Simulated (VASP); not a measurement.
**GaP(110): relaxation, ionisation energy and affinity**

Aim: ionisation energy and electron affinity of GaP(110), from a slab and a bulk run lined up through core potentials. The crystal is strained by +4 % in the plane, against this functional's own lattice.

Program: VASP 6.6.1. Level of theory: PBE; plane waves and PAW (Ga, P), in the first sound run; inputs show where later runs differ. Results are calculated unless marked as measured.

## 1. The structure

It takes space group F-43m (No. 216, cubic). The conventional cell has a = 5.450 Å, b = 5.450 Å, c = 5.450 Å, α = 90.00°, β = 90.00°, γ = 90.00°. Ga has 4 P at 2.36 Å nearest. Nearest to P lie 4 Ga at 2.36 Å. Farther neighbours are not listed.

As a file:

```
Ga P
1.0
     0.00000    2.72500    2.72500
     2.72500    0.00000    2.72500
     2.72500    2.72500    0.00000
Ga P
1 1
Cartesian
  0.0000 0.0000 0.0000
  1.3625 1.3625 1.3625
```

## 2. Relaxing the bulk crystal

First cell and atoms are relaxed at a raised cutoff, so that later runs start from this functional's own cell.

The input, INCAR:

```
SYSTEM = GaP
PREC = Accurate
ENCUT = 350
EDIFF = 1E-06
NELM = 120
ISMEAR = 0
SIGMA = 0.03
LREAL = .FALSE.
ALGO = Normal
GGA = PE
NBANDS = 10
LORBIT = 11
LWAVE = .FALSE.
LCHARG = .FALSE.
KPAR = 4
IBRION = 2
NSW = 40
ISIF = 3
EDIFFG = -0.02
POTIM = 0.4
```

The input, POSCAR:

```
GaP
1.0
    0.0000000000      2.7250000000      2.7250000000
    2.7250000000      0.0000000000      2.7250000000
    2.7250000000      2.7250000000      0.0000000000
Ga P
1 1
Direct
    0.0000000000      0.0000000000      0.0000000000
    0.2500000000      0.2500000000      0.2500000000
```

The input, KPOINTS:

```
Automatic mesh
0
Gamma
6 6 6
0 0 0
```

The projector-augmented-wave data sets are Ga and P (PBE family, release 64).

Run with:

```sh
mpirun -np 4 vasp_std
```

The log of the run:

```text
[banner, memory and clock lines left out]
running    4 mpi-ranks, on    1 nodes
 distrk:  each k-point on    1 cores,    4 groups
 distr:  one band on    1 cores,    1 groups

 POSCAR found type information on POSCAR GaP
 POSCAR found :  2 types and       2 ions
 LDA part: xc-table for (Slater+PW92), standard interpolation
 POSCAR, INCAR and KPOINTS ok, starting setup
 FFT: planning ... GRIDC
 FFT: planning ... GRID_SOFT
 FFT: planning ... GRID
 WAVECAR not read
 entering main loop
       N       E                     dE             d eps       ncg     rms          rms(c)
DAV:   1     0.823516242829E+01    0.82352E+01   -0.27620E+03   320   0.503E+02
DAV:   2    -0.884310282800E+01   -0.17078E+02   -0.16581E+02   426   0.795E+01
DAV:   3    -0.935606324713E+01   -0.51296E+00   -0.51227E+00   398   0.139E+01
DAV:   4    -0.935874501704E+01   -0.26818E-02   -0.26815E-02   426   0.118E+00
DAV:   5    -0.935875999186E+01   -0.14975E-04   -0.14975E-04   388   0.743E-02    0.510E+00
DAV:   6    -0.911494235458E+01    0.24382E+00   -0.47143E-01   364   0.272E+00    0.316E+00
DAV:   7    -0.906838419754E+01    0.46558E-01   -0.17465E-01   364   0.188E+00    0.122E+00
DAV:   8    -0.906683586191E+01    0.15483E-02   -0.13943E-02   354   0.605E-01    0.137E-01
DAV:   9    -0.906695881047E+01   -0.12295E-03   -0.55555E-04   378   0.145E-01    0.756E-02
DAV:  10    -0.906712057768E+01   -0.16177E-03   -0.23263E-04   388   0.919E-02    0.122E-02
DAV:  11    -0.906712244781E+01   -0.18701E-05   -0.13539E-05   444   0.167E-02    0.864E-03
DAV:  12    -0.906712337296E+01   -0.92515E-06   -0.16309E-06   360   0.824E-03
   1 F= -.90671234E+01 E0= -.90671234E+01  d E =-.906712E+01
 curvature:   0.00 expect dE= 0.000E+00 dE for cont linesearch  0.000E+00
 trial: gam= 0.00000 g(F)=  0.605E-47 g(S)=  0.607E-01 ort = 0.000E+00 (trialstep = 0.100E+01)
 search vector abs. value=  0.607E-01
 bond charge predicted
       N       E                     dE             d eps       ncg     rms          rms(c)
DAV:   1    -0.912981886835E+01   -0.62696E-01   -0.10211E+00   338   0.484E+00    0.112E+00
DAV:   2    -0.909687109794E+01    0.32948E-01   -0.74918E-02   356   0.124E+00    0.584E-01
DAV:   3    -0.908933280126E+01    0.75383E-02   -0.22327E-02   350   0.662E-01    0.155E-01
DAV:   4    -0.908861752957E+01    0.71527E-03   -0.99160E-04   348   0.174E-01    0.103E-01
DAV:   5    -0.908845156498E+01    0.16596E-03   -0.28856E-04   350   0.852E-02    0.583E-02
DAV:   6    -0.908845479349E+01   -0.32285E-05   -0.80945E-06   372   0.182E-02    0.332E-02
DAV:   7    -0.908845561379E+01   -0.82031E-06   -0.31481E-06   356   0.926E-03
   2 F= -.90884556E+01 E0= -.90884556E+01  d E =-.213322E-01
 trial-energy change:   -0.021332  1 .order   -0.022571   -0.060746    0.015603
 step:   0.7789(harm=  0.7956)  dis= 0.00000  next Energy=    -9.090194 (dE=-0.231E-01)
 bond charge predicted
       N       E                     dE             d eps       ncg     rms          rms(c)
DAV:   1    -0.909213722895E+01   -0.36824E-02   -0.50652E-02   336   0.110E+00    0.247E-01
DAV:   2    -0.909054666701E+01    0.15906E-02   -0.35137E-03   354   0.270E-01    0.131E-01
DAV:   3    -0.909018361832E+01    0.36305E-03   -0.11131E-03   350   0.147E-01    0.385E-02
DAV:   4    -0.909015636032E+01    0.27258E-04   -0.44403E-05   352   0.376E-02    0.268E-02
DAV:   5    -0.909015120907E+01    0.51512E-05   -0.16489E-05   352   0.199E-02    0.131E-02
DAV:   6    -0.909015127559E+01   -0.66513E-07   -0.40353E-07   190   0.436E-03
   3 F= -.90901513E+01 E0= -.90901513E+01  d E =-.230279E-01
 curvature:  -0.40 expect dE=-0.361E-06 dE for cont linesearch -0.361E-06
 trial: gam=-0.00386 g(F)=  0.237E-46 g(S)=  0.913E-06 ort = 0.235E-03 (trialstep = 0.956E+00)
 search vector abs. value=  0.114E-09
 reached required accuracy - stopping structural energy minimisation
```

It took 2.6 s on 4 MPI ranks of Intel Xeon 6975P-C (Granite Rapids), shared host; peak memory 0.5 GiB.

Lines that name or quote the potential files are left out of all logs, and their timing lines are given in words.

Parts of OUTCAR (step 2):

```text
ion  position               nearest neighbor table
   1  0.000  0.000  0.000-   2 2.36   2 2.36   2 2.36   2 2.36
   2  0.250  0.250  0.250-   1 2.36   1 2.36   1 2.36   1 2.36

  LATTYP: Found a face centered cubic cell.
 ALAT       =     5.4500000000

 Subroutine GETGRP returns: Found 24 space group operations
 (whereof 24 operations were pure point group operations)

The static configuration has the point symmetry T_d .

 Found     16 irreducible k-points:

   k-points           NKPTS =     16   k-points in BZ     NKDIM =     16   number of bands    NBANDS=     10

   dimension x,y,z NGX =    24 NGY =   24 NGZ =   24
   dimension x,y,z NGXF=    48 NGYF=   48 NGZF=   48

   ENCUT  =  350.0 eV  25.72 Ry    5.07 a.u.   5.88  5.88  5.88*2*pi/ulx,y,z

   NELECT =       8.0000    total number of electrons

 k-points in reciprocal lattice and weights: Automatic mesh
   0.00000000  0.00000000  0.00000000       0.005
   0.16666667  0.00000000  0.00000000       0.037
   0.33333333  0.00000000  0.00000000       0.037
   0.50000000  0.00000000  0.00000000       0.019
   0.16666667  0.16666667  0.00000000       0.028
   0.33333333  0.16666667  0.00000000       0.111
   0.50000000  0.16666667  0.00000000       0.111
  -0.33333333  0.16666667  0.00000000       0.111
  -0.16666667  0.16666667  0.00000000       0.056
[...]
-0.33333333  0.33333333  0.16666667       0.111
  -0.33333333  0.50000000  0.16666667       0.056

 average (electrostatic) potential at core
       1 -14.1014       2 -85.0268

 E-fermi :   3.1272

 k-point     1 :       0.0000    0.0000    0.0000
  band No.  band energies     occupation
      1      -9.1910      2.00000
      2       2.9407      2.00000
      3       2.9407      2.00000
      4       2.9407      2.00000
      5       4.4536      0.00000
      6       6.8763      0.00000
      7       6.8763      0.00000
      8       6.8763      0.00000
      9      11.5909      0.00000
    ...

 k-point     2 :       0.1667    0.0000    0.0000
  band No.  band energies     occupation
      1      -8.8769      2.00000
      2       0.5876      2.00000
      3       2.5975      2.00000
      4       2.5975      2.00000
      5       5.1967      0.00000
      6       7.3968      0.00000
      7       7.3968      0.00000
      8       7.8511      0.00000
      9      11.8836      0.00000
    ...

 k-point     3 :       0.3333    0.0000    0.0000
  band No.  band energies     occupation
      1      -8.0405      2.00000
      2      -2.0954      2.00000
      3       2.0956      2.00000
      4       2.0956      2.00000
      5       4.7395      0.00000
      6       7.7781      0.00000
      7       7.7781      0.00000
      8      10.3357      0.00000
      9      12.5163      0.00000
    ...

  Total        0.0039704      0.0039704      0.0039704     -0.0000000      0.0000000      0.0000000
  in kB        0.1501460      0.1501460      0.1501460     -0.0000000      0.0000000      0.0000000
  external PRESSURE =       0.1501460 kB  Pullay stress =       0.0000000 kB

  energy-cutoff  :      350.00
  volume of cell :       42.37
      direct lattice vectors                 reciprocal lattice vectors
    -0.000000000  2.766953723  2.766953723    -0.180704143  0.180704143  0.180704143
     2.766953723 -0.000000000  2.766953723     0.180704143 -0.180704143  0.180704143
     2.766953723  2.766953723  0.000000000     0.180704143  0.180704143 -0.180704143

 POSITION                                       TOTAL-FORCE (eV/Angst)
 -----------------------------------------------------------------------------------
      0.00000      0.00000      0.00000         0.000000      0.000000      0.000000
      1.38348      1.38348      1.38348        -0.000000     -0.000000     -0.000000
 -----------------------------------------------------------------------------------
    total drift:                               -0.000000     -0.000000     -0.000000

  FREE ENERGIE OF THE ION-ELECTRON SYSTEM (eV)
  ---------------------------------------------------
  free  energy   TOTEN  =        -9.0901512756 eV

  energy  without entropy=       -9.0901512756  energy(sigma->0) =       -9.09015128

 reached required accuracy - stopping structural energy minimisation

 total charge
# of ion       s       p       d       tot
------------------------------------------
    1        1.063   1.214   0.154   2.431
    2        1.024   1.505   0.000   2.529
--------------------------------------------------
tot          2.087   2.719   0.154   4.960

[... 3 further parts left out ...]
```

CONTCAR:

```
GaP
   1.00000000000000
    -0.0000000000000000    2.7669537234034198    2.7669537234034198
     2.7669537234034198   -0.0000000000000000    2.7669537234034198
     2.7669537234034198    2.7669537234034198    0.0000000000000000
  Ga              P
     1     1
Direct
     0.0000000000000000    0.0000000000000000    0.0000000000000000
     0.2500000000000000    0.2500000000000000    0.2500000000000000
```

The data set Ga keeps the semicore shell frozen, which is cheaper and a little less accurate. The run keeps the 24 symmetry operations of its start, so it cannot find a distortion of lower symmetry.

The steps of the relaxation:

| step | energy less that of the first step (eV) | largest force (eV/Å) | pressure (GPa) | volume (Å³) |
| --- | --- | --- | --- | --- |
| 1 | 0.0000 | 0.0000 | 4.06 | 40.47 |
| 2 | -0.0213 | 0.0000 | -0.98 | 42.92 |
| 3 | -0.0230 | 0.0000 | 0.01 | 42.37 |

| conventional cell, symmetrised | before | after | change |
| --- | --- | --- | --- |
| a (Å) | 5.450 | 5.534 | +1.5 % |
| b (Å) | 5.450 | 5.534 | +1.5 % |
| c (Å) | 5.450 | 5.534 | +1.5 % |
| volume (Å³/atom) | 20.23 | 21.18 | +4.7 % |

Final coordinates:

```cif
data_structure
_symmetry_space_group_name_H-M 'P 1'
_symmetry_Int_Tables_number 1
_cell_length_a 3.9131
_cell_length_b 3.9131
_cell_length_c 3.9131
_cell_angle_alpha 60.000
_cell_angle_beta 60.000
_cell_angle_gamma 60.000
_cell_volume 42.37
loop_
_atom_site_label
_atom_site_type_symbol
_atom_site_fract_x
_atom_site_fract_y
_atom_site_fract_z
_atom_site_occupancy
Ga1 Ga 0.00000 0.00000 0.00000 1
P2 P 0.25000 0.25000 0.25000 1
```

This step gave:

```
electronic cycles   : 25
electrons           : 8
free energy (TOTEN) : -9.090 eV
Fermi energy        : 3.127 eV
```

The run ended after 3 ionic steps, 0.023 eV below its first step, once forces and stress met EDIFFG = -0.02.

## 3. Band edges of the bulk

A static run of the unstrained bulk, for comparison; the line-up uses the strained bulk below.

The input, INCAR:

```
SYSTEM = GaP
PREC = Normal
ENCUT = 320
EDIFF = 1E-06
NELM = 120
ISMEAR = 0
SIGMA = 0.03
LREAL = .FALSE.
ALGO = Normal
GGA = PE
NBANDS = 10
LORBIT = 11
LWAVE = .FALSE.
LCHARG = .FALSE.
KPAR = 4
```

The input, POSCAR:

```
GaP
1.0
    0.0000000000      2.7669537234      2.7669537234
    2.7669537234      0.0000000000      2.7669537234
    2.7669537234      2.7669537234      0.0000000000
Ga P
1 1
Direct
    0.0000000000      0.0000000000      0.0000000000
    0.2500000000      0.2500000000      0.2500000000
```

The input, KPOINTS:

```
Automatic mesh
0
Gamma
14 14 14
0 0 0
```

Run with:

```sh
mpirun -np 4 vasp_std
```

The log of the run:

```text
[... set-up lines as in an earlier step ...]
 entering main loop
       N       E                     dE             d eps       ncg     rms          rms(c)
DAV:   1     0.934009348542E+01    0.93401E+01   -0.27779E+03  2088   0.476E+02
DAV:   2    -0.876908496691E+01   -0.18109E+02   -0.17455E+02  2866   0.807E+01
DAV:   3    -0.936929426412E+01   -0.60021E+00   -0.59942E+00  2590   0.145E+01
DAV:   4    -0.937279996466E+01   -0.35057E-02   -0.35052E-02  2622   0.128E+00
DAV:   5    -0.937282535052E+01   -0.25386E-04   -0.25385E-04  2632   0.967E-02    0.483E+00
DAV:   6    -0.914535146643E+01    0.22747E+00   -0.48003E-01  2246   0.268E+00    0.297E+00
DAV:   7    -0.910672818026E+01    0.38623E-01   -0.16010E-01  2422   0.179E+00    0.118E+00
DAV:   8    -0.910527483746E+01    0.14533E-02   -0.13665E-02  2344   0.588E-01    0.135E-01
DAV:   9    -0.910539383270E+01   -0.11900E-03   -0.63097E-04  2476   0.148E-01    0.742E-02
DAV:  10    -0.910556668296E+01   -0.17285E-03   -0.26120E-04  2352   0.969E-02    0.133E-02
DAV:  11    -0.910556809597E+01   -0.14130E-05   -0.13862E-05  2928   0.161E-02    0.856E-03
DAV:  12    -0.910556918951E+01   -0.10935E-05   -0.19521E-06  2318   0.891E-03    0.128E-03
DAV:  13    -0.910556934784E+01   -0.15833E-06   -0.13480E-07  1236   0.164E-03
   1 F= -.91055693E+01 E0= -.91055693E+01  d E =-.253663E-21
```

It took 2.2 s on 4 MPI ranks; peak memory 0.49 GiB.

OUTCAR, selected parts (step 3):

```text
  LATTYP: Found a face centered cubic cell.
 ALAT       =     5.5339074468

The static configuration has the point symmetry T_d .

 Found    104 irreducible k-points:

   k-points           NKPTS =    104   k-points in BZ     NKDIM =    104   number of bands    NBANDS=     10

   dimension x,y,z NGX =    18 NGY =   18 NGZ =   18
   dimension x,y,z NGXF=    36 NGYF=   36 NGZF=   36

   ENCUT  =  320.0 eV  23.52 Ry    4.85 a.u.   5.71  5.71  5.71*2*pi/ulx,y,z

   NELECT =       8.0000    total number of electrons

 E-fermi :   3.1195

 k-point     1 :       0.0000    0.0000    0.0000
  band No.  band energies     occupation
      1      -9.1978      2.00000
      2       2.9326      2.00000
      3       2.9326      2.00000
      4       2.9326      2.00000
      5       4.4477      0.00000
      6       6.8753      0.00000
      7       6.8753      0.00000
      8       6.8753      0.00000
      9      11.5852      0.00000
    ...

 k-point     2 :       0.0714    0.0000    0.0000
  band No.  band energies     occupation
      1      -9.1392      2.00000
      2       2.2126      2.00000
      3       2.8570      2.00000
      4       2.8570      2.00000
      5       4.9087      0.00000
      6       6.9809      0.00000
      7       6.9947      0.00000
      8       6.9947      0.00000
      9      11.9127      0.00000
    ...

  Total       -0.0044760     -0.0044760     -0.0044760      0.0000000     -0.0000000      0.0000000
  in kB       -0.1692648     -0.1692648     -0.1692648      0.0000000     -0.0000000      0.0000000
  external PRESSURE =      -0.1692648 kB  Pullay stress =       0.0000000 kB

  energy-cutoff  :      320.00
  volume of cell :       42.37
      direct lattice vectors                 reciprocal lattice vectors
     0.000000000  2.766953723  2.766953723    -0.180704143  0.180704143  0.180704143
     2.766953723  0.000000000  2.766953723     0.180704143 -0.180704143  0.180704143
     2.766953723  2.766953723  0.000000000     0.180704143  0.180704143 -0.180704143

 POSITION                                       TOTAL-FORCE (eV/Angst)
 -----------------------------------------------------------------------------------
      0.00000      0.00000      0.00000         0.000000     -0.000000      0.000000
      1.38348      1.38348      1.38348        -0.000000      0.000000     -0.000000
 -----------------------------------------------------------------------------------
    total drift:                               -0.000000     -0.000000     -0.000000

  FREE ENERGIE OF THE ION-ELECTRON SYSTEM (eV)
  ---------------------------------------------------
  free  energy   TOTEN  =        -9.1055693478 eV

  energy  without entropy=       -9.1055693478  energy(sigma->0) =       -9.10556935

 total charge
# of ion       s       p       d       tot
------------------------------------------
    1        1.066   1.212   0.154   2.432
    2        1.026   1.502   0.000   2.529
--------------------------------------------------
tot          2.093   2.714   0.154   4.960

[... 1 part as in an earlier step ...]

[... 7 further parts left out ...]
```

The gap is read on the k-mesh alone, so it is an upper bound where the band edges lie off the mesh.

Numbers from this step:

| Quantity | Value |
| --- | --- |
| electronic cycles | 13 |
| free energy (TOTEN) | -9.106 eV |
| Fermi energy | 3.119 eV |
| metallic | no |
| gap on the k-mesh | 1.515 eV |
| least direct gap on the k-mesh | 1.515 eV |

(Continued in part 2 of 4.)

[Lines on the potential files, build, host, timing and source positions are cut from VASP's logs without a mark.]

[Logs are printed without paths, hosts, clocks, repeated set-up lines and the standing remarks that a program may print on its own settings, such as how far it seeks lower states.]

[Hosts, paths, dates, database ids (printed as entryN), source tags and the programs' standing remarks are cut or masked in the printed files.]

[Runs that stopped without an error message from VASP are left out.]

[In band tables of VASP the shares of atoms and orbitals are scaled to a sum of 1 inside the atoms' spheres.]
